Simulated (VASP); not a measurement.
# PmTe (Pm-3m) in VASP: a series of runs

One crystal, PmTe, is run at these levels: PBEsol; tasks: single point.

All numbers are computed with VASP 6.6.1; they aren't measurements. Logs are shortened: lines on timing, memory, paths and dates and some standing lists are left out, and cuts for length are marked.

## Step 1: The structure

The structure is cubic, space group Pm-3m (No. 221). Conventional cell: a = 3.763 Å, b = 3.763 Å, c = 3.763 Å, α = 90.00°, β = 90.00°, γ = 90.00°. Pm (site symmetry m-3m) has 8 Te at 3.26 Å as nearest neighbours. Te (site symmetry m-3m) has 8 Pm at 3.26 Å as nearest neighbours.

The cell comes from a database or a generator and needn't be the stable form of this composition.

## Step 2: Single point, PBEsol, collinear spin, antiferromagnetic start

Contents of INCAR:

```
PREC     = Accurate       # precision mode
ENCUT    = 520            # plane-wave cutoff, eV
EDIFF    = 1E-7           # SCF threshold, eV
ISMEAR   = 0              # smearing method
SIGMA    = 0.05           # smearing width, eV
LREAL    = False          # projectors in reciprocal space
LASPH    = True           # aspherical terms in the spheres
NELM     = 100            # most SCF steps
ALGO     = Normal         # electronic algorithm
ISIF     = 2              # what is computed and relaxed
LWAVE    = False          # write WAVECAR
LCHARG   = True           # write CHGCAR
ISPIN    = 2              # spin polarisation
MAGMOM   = 4 -4 0 0       # initial moments
LORBIT   = 11             # projections on sites
LMAXMIX  = 6              # l up to which the mixer works
GGA      = PS             # functional
LELF     = True           # ELF
LVHAR    = True
```

Contents of KPOINTS:

```
regular mesh
0
Gamma
  4 4 5
```

Contents of POSCAR:

```
PmTe
1.0
    3.7629149800      3.7629149800      0.0000000000
   -3.7629149800      3.7629149800      0.0000000000
    0.0000000000      0.0000000000      3.7629149800
Pm Te
2 2
Direct
    0.0000000000      0.0000000000      0.0000000000
    0.5000000000      0.5000000000      0.0000000000
    0.5000000000      0.0000000000      0.5000000000
    0.0000000000      0.5000000000      0.5000000000
```

Potentials or basis: VASP PAW PBE potentials, release 64 (Pm, Te).

Started as:

```bash
$ cat potpaw_PBE.64/Pm/POTCAR potpaw_PBE.64/Te/POTCAR > POTCAR
$ mpirun -np 1 vasp_std > vasp.out
```

OUTCAR:

```text
PREC = Accurate
   ENCUT = 520
   EDIFF = 1E-7
   ISMEAR = 0
   LREAL = False
   LASPH = True
   NELM = 100
   ISIF = 2
   ISPIN = 2
   LORBIT = 11
   GGA = PS

 ion  position               nearest neighbor table
   1  0.000  0.000  0.000-   3 3.26   4 3.26   3 3.26   4 3.26   4 3.26   4 3.26   3 3.26   3 3.26

   2  0.500  0.500  0.000-   3 3.26   4 3.26   3 3.26   4 3.26   3 3.26   3 3.26   4 3.26   4 3.26

   3  0.500  0.000  0.500-   1 3.26   2 3.26   1 3.26   2 3.26   2 3.26   2 3.26   1 3.26   1 3.26

   4  0.000  0.500  0.500-   1 3.26   2 3.26   1 3.26   2 3.26   1 3.26   1 3.26   2 3.26   2 3.26

  LATTYP: Found a simple tetragonal cell.
 ALAT       =     5.3215653988
 C/A-ratio  =     0.7071067812

  Lattice vectors:

 A1 = (   3.7629149800,   3.7629149800,   0.0000000000)
 A2 = (  -3.7629149800,   3.7629149800,   0.0000000000)
 A3 = (   0.0000000000,   0.0000000000,   3.7629149800)

Analysis of symmetry for initial positions (statically):
=====================================================================
 Subroutine PRICEL returns following result:

  LATTYP: Found a simple cubic cell.
 ALAT       =     3.7629149800
[... 12 lines left out ...]
 Subroutine GETGRP returns: Found 16 space group operations
 (whereof 16 operations were pure point group operations)
 out of a pool of 16 trial point group operations.

The static configuration has the point symmetry D_4h.

Analysis of symmetry for dynamics (positions and initial velocities):
=====================================================================
 Subroutine PRICEL returns following result:

  LATTYP: Found a simple cubic cell.
 ALAT       =     3.7629149800
[... 12 lines left out ...]
 Subroutine GETGRP returns: Found 16 space group operations
 (whereof 16 operations were pure point group operations)
 out of a pool of 16 trial point group operations.

The dynamic configuration has the point symmetry D_4h.

Analysis of structural, dynamic, and magnetic symmetry:
=====================================================================
 Subroutine PRICEL returns following result:

  LATTYP: Found a simple cubic cell.
 ALAT       =     3.7629149800
[... 12 lines left out ...]
 Subroutine GETGRP returns: Found 16 space group operations
 (whereof 16 operations were pure point group operations)
 out of a pool of 16 trial point group operations.

The overall configuration has the point symmetry D_4h.

 Subroutine INISYM returns: Found 16 space group operations
 (whereof 16 operations are pure point group operations),
 and found     2 'primitive' translations

----------------------------------------------------------------------------------------

                                     Primitive cell

  volume of cell :      53.2811

  direct lattice vectors                    reciprocal lattice vectors
     3.762914980  0.000000000  0.000000000     0.265751420  0.000000000  0.000000000
     0.000000000  3.762914980  0.000000000     0.000000000  0.265751420  0.000000000
     0.000000000  0.000000000  3.762914980     0.000000000  0.000000000  0.265751420

  length of vectors
     3.762914980  3.762914980  3.762914980     0.265751420  0.265751420  0.265751420

  position of ions in fractional coordinates (direct lattice)
     0.000000000  0.000000000  0.000000000
     0.500000000  0.500000000  0.500000000

  ion indices of the primitive-cell ions
   primitive index   ion index
                 1           1
                 2           3

----------------------------------------------------------------------------------------

 KPOINTS: regular mesh

Automatic generation of k-mesh.
 Grid dimensions read from file:
 generate k-points for:    4    4    5

 Generating k-lattice:

  Cartesian coordinates                     Fractional coordinates (reciprocal lattice)
     0.033218928  0.033218928  0.000000000     0.250000000  0.000000000  0.000000000
    -0.033218928  0.033218928  0.000000000     0.000000000  0.250000000  0.000000000
     0.000000000  0.000000000  0.053150284     0.000000000  0.000000000  0.200000000

  Length of vectors
     0.046978658  0.046978658  0.053150284

  Shift w.r.t. Gamma in fractional coordinates (k-lattice)
     0.000000000  0.000000000  0.000000000

 Subroutine IBZKPT returns following result:
 ===========================================

 Found     18 irreducible k-points:

 Following reciprocal coordinates:
            Coordinates               Weight
  0.000000  0.000000  0.000000      1.000000
  0.250000  0.000000  0.000000      4.000000
  0.500000  0.000000  0.000000      2.000000
  0.250000  0.250000  0.000000      4.000000
  0.500000  0.250000  0.000000      4.000000
  0.500000  0.500000  0.000000      1.000000
[... 10 lines left out ...]
  0.500000  0.250000  0.400000      8.000000
  0.500000  0.500000  0.400000      2.000000
   k-points           NKPTS =     18   k-points in BZ     NKDIM =     18   number of bands    NBANDS=     25
   number of dos      NEDOS =    301   number of ions     NIONS =      4
   total plane-waves  NPLWV =  44800
   dimension x,y,z NGX =    40 NGY =   40 NGZ =   28
   dimension x,y,z NGXF=    80 NGYF=   80 NGZF=   56
   ions per type =               2   2
   NGX,Y,Z   is equivalent  to a cutoff of  12.50, 12.50, 12.37 a.u.
   NGXF,Y,Z  is equivalent  to a cutoff of  24.99, 24.99, 24.74 a.u.
 SYSTEM =  unknown system
   PREC   = accura    normal or accurate (medium, high low for compatibility)
   ISTART =      0    job   : 0-new  1-cont  2-samecut
   ICHARG =      2    charge: 1-file 2-atom 10-const
   ISPIN  =      2    spin polarized calculation?
   LNONCOLLINEAR =      F non collinear calculations
   LSORBIT =      F    spin-orbit coupling
   LASPH  =      T    aspherical Exc in radial PAW
   ENCUT  =  520.0 eV  38.22 Ry    6.18 a.u.   9.89  9.89  7.00*2*pi/ulx,y,z
   NELM   =    100;   NELMIN=  2; NELMDL= -5     # of ELM steps
   EDIFF  = 0.1E-06   stopping-criterion for ELM
   LREAL  =      F    real-space projection
   EDIFFG = 0.1E-05   stopping-criterion for IOM
   NSW    =      0    number of steps for IOM
   IBRION =     -1    ionic relax: 0-MD 1-quasi-New 2-CG
   NFREE  =      0    steps in history (QN), initial steepest desc. (CG)
   ISIF   =      2    stress and relaxation
   ISYM   =      2    0-nonsym 1-usesym 2-fastsym
   POTIM  = 0.5000    time-step for ionic-motion
   TEBEG  =    0.0;   TEEND  =   0.0 temperature during run
   PSTRESS=    0.0 pullay stress
   NELECT =      42.0000    total number of electrons
   NUPDOWN=      -1.0000    fix difference up-down
   EMIN   =  10.00;   EMAX   =-10.00  energy-range for DOS
   EFERMI =   0.00;   METHOD = LEGACY
   ISMEAR =     0;   SIGMA  =   0.05  broadening in eV -4-tet -1-fermi 0-gaus
   EFERMI_NEDOS =   21; number of points for ismear=-14 and -15
   IALGO  =     38    algorithm
   IMIX   =      4    mixing-type and parameters
     AMIX     =   0.40;   BMIX     =  1.00
     AMIX_MAG =   1.60;   BMIX_MAG =  1.00
  volume/ion in A,a.u.               =      26.64       179.78
  Fermi-wavevector in a.u.,A,eV,Ry     =   1.200301  2.268240 19.602222  1.440723
  Thomas-Fermi vector in A             =   2.336141
   LORBIT       =     11    0 simple, 1 ext, 2 COOP (PROOUT), +10 PAW based schemes
   GGA     = PS    functional components
   LHFCALC =     F    Hartree Fock is set to
   AEXX    =    0.0000 exact exchange contribution
   IVDW    =     0    specifies the selected vdW correction
   LEPSILON=     F    determine dielectric tensor
   LRPA    =     F    only Hartree local field effects (RPA)
 spin polarized calculation
 Gauss-broadening in eV      SIGMA  =   0.05
  energy-cutoff  :      520.00
  volume of cell :      106.56
 maximum number of plane-waves:      2888
 NGX is ok and might be reduce to    40
   NGX = 19   NGY = 19   NGZ = 13

 number of electron      42.0000010 magnetization       0.0000000

 number of electron      42.0000010 magnetization      -0.0000000

 Free energy of the ion-electron system (eV)
  ---------------------------------------------------
  ext. energy  EPLUGINS =         0.00000000
  ---------------------------------------------------
  free energy    TOTEN  =       -28.74611038 eV

  energy without entropy =      -28.71767823  energy(sigma->0) =      -28.73189430

 E-fermi :   8.7412     XC(G=0): -10.7500

 val. band max:        8.7407267468   @ k =   0.5000   0.2500   0.2000
 cond. band min:       8.7465463615   @ k =   0.2500   0.2500   0.4000
 fundamental gap:      0.0058196147
 Fermi energy:         8.7411951113

 spin component 1

 k-point     1 :       0.0000    0.0000    0.0000
  band No.  band energies     occupation
      1     -30.0221      1.00000
      2     -27.9508      1.00000
      3     -10.6092      1.00000
      4     -10.6092      1.00000
      5     -10.3222      1.00000
      6      -9.0705      1.00000
[... 493 lines left out ...]
     24       8.8246      0.00916
     25       9.4005      0.00000
 Fermi energy:         8.7411951113

 spin component 2

 k-point     1 :       0.0000    0.0000    0.0000
  band No.  band energies     occupation
      1     -30.0221      1.00000
      2     -27.9508      1.00000
      3     -10.6092      1.00000
      4     -10.6092      1.00000
      5     -10.3222      1.00000
      6      -9.0705      1.00000
[... 493 lines left out ...]
     24       8.8246      0.00916
     25       9.4005      0.00000

------------------------ aborting loop because EDIFF is reached ----------------------------------------

  FORCE on cell =-STRESS in cart. coord.  units (eV):
  Direction    XX          YY          ZZ          XY          YZ          ZX
  --------------------------------------------------------------------------------------
  -------------------------------------------------------------------------------------
  Total        2.7868412      2.7868412      2.2443358      0.0000000      0.0000000      0.0000000
  in kB       41.9005374     41.9005374     33.7438950      0.0000000      0.0000000      0.0000000
  external PRESSURE =      39.1816566 kB  Pullay stress =       0.0000000 kB

 VOLUME and BASIS-vectors are now :
 -----------------------------------------------------------------------------
  energy-cutoff  :      520.00
  volume of cell :      106.56
      direct lattice vectors                 reciprocal lattice vectors
     3.762914980  3.762914980  0.000000000     0.132875710  0.132875710  0.000000000
    -3.762914980  3.762914980  0.000000000    -0.132875710  0.132875710  0.000000000
     0.000000000  0.000000000  3.762914980     0.000000000  0.000000000  0.265751420

 POSITION                                       TOTAL-FORCE (eV/Angst)
 -----------------------------------------------------------------------------------
      0.00000      0.00000      0.00000         0.000000     -0.000000      0.000000
      0.00000      3.76291      0.00000         0.000000     -0.000000     -0.000000
      1.88146      1.88146      1.88146        -0.000000     -0.000000      0.000000
     -1.88146      1.88146      1.88146         0.000000      0.000000      0.000000
 -----------------------------------------------------------------------------------
    total drift:                                0.000000     -0.000000     -0.000000

  FREE ENERGIE OF THE ION-ELECTRON SYSTEM (eV)
  ---------------------------------------------------
  free  energy   TOTEN  =       -28.7461103798 eV

  energy  without entropy=      -28.7176782298  energy(sigma->0) =      -28.73189430

 total charge

# of ion       s       p       d       f       tot
--------------------------------------------------
    1        2.001   5.529   0.467   4.444  12.441
    2        2.001   5.529   0.467   4.444  12.441
    3        1.347   2.128   0.032   0.000   3.508
    4        1.347   2.128   0.032   0.000   3.508
--------------------------------------------------
tot          6.696  15.315   0.999   8.889  31.898

 magnetization (x)

# of ion       s       p       d       f       tot
--------------------------------------------------
    1       -0.012   0.006   0.075   4.379   4.448
    2        0.012  -0.006  -0.075  -4.379  -4.448
    3        0.000   0.000   0.000   0.000   0.000
    4        0.000   0.000   0.000   0.000   0.000
--------------------------------------------------
tot          0.000   0.000   0.000  -0.000  -0.000
```

Wall time 4.1 min (1 thread of Intel Xeon Platinum 8259CL at 2.50GHz (Skylake/Cascade Lake), shared host); peak memory 0.28 GiB.

Results:

```
Free energy                                           : -28.7461 eV
Pressure                                              : 3.9 GPa
Band gap on the k mesh                                : none (metal or under the smearing width)
Net moment                                            : 0.00 μB per cell
Site moments                                          : Pm +4.45, -4.45; Te +0.00 μB
Valence electrons inside the program's atomic spheres : Pm 12.44; Te 3.51
```

Stress tensor (GPa, compression positive):
```
4.19 0.00 0.00
0.00 4.19 0.00
0.00 0.00 3.37
```

Levels at points of the mesh, in eV from the Fermi level:
Spin up:
```tsv
k point	band 18	band 19	band 20	band 21	band 22	band 23	band 24	band 25
(0.00, 0.00, 0.00)	-0.89	-0.54	-0.47	-0.36	-0.36	0.12	0.26	0.26
(0.50, 0.00, 0.00)	-0.44	-0.39	-0.09	-0.04	-0.04	0.06	0.29	0.91
(0.50, 0.50, 0.00)	-0.50	-0.50	-0.20	-0.18	0.02	0.02	0.13	0.36
```
Spin down:
| k point | band 18 | band 19 | band 20 | band 21 | band 22 | band 23 | band 24 | band 25 |
| --- | --- | --- | --- | --- | --- | --- | --- | --- |
| (0.00, 0.00, 0.00) | -0.89 | -0.54 | -0.47 | -0.36 | -0.36 | 0.12 | 0.26 | 0.26 |
| (0.50, 0.00, 0.00) | -0.44 | -0.39 | -0.09 | -0.04 | -0.04 | 0.06 | 0.29 | 0.91 |
| (0.50, 0.50, 0.00) | -0.50 | -0.50 | -0.20 | -0.18 | 0.02 | 0.02 | 0.13 | 0.36 |

Caveat: the magnetic or orbital state may not be the lowest; the PAW data sets were made with another functional, which shifts forces and pressure a little; spin-orbit coupling is left out, which moves the levels of the heavy elements; without U or exact exchange the f levels are misplaced, which can shift volumes. The state reached can hang on the start; a lower one may exist.

(Continued in part 2 of 2.)
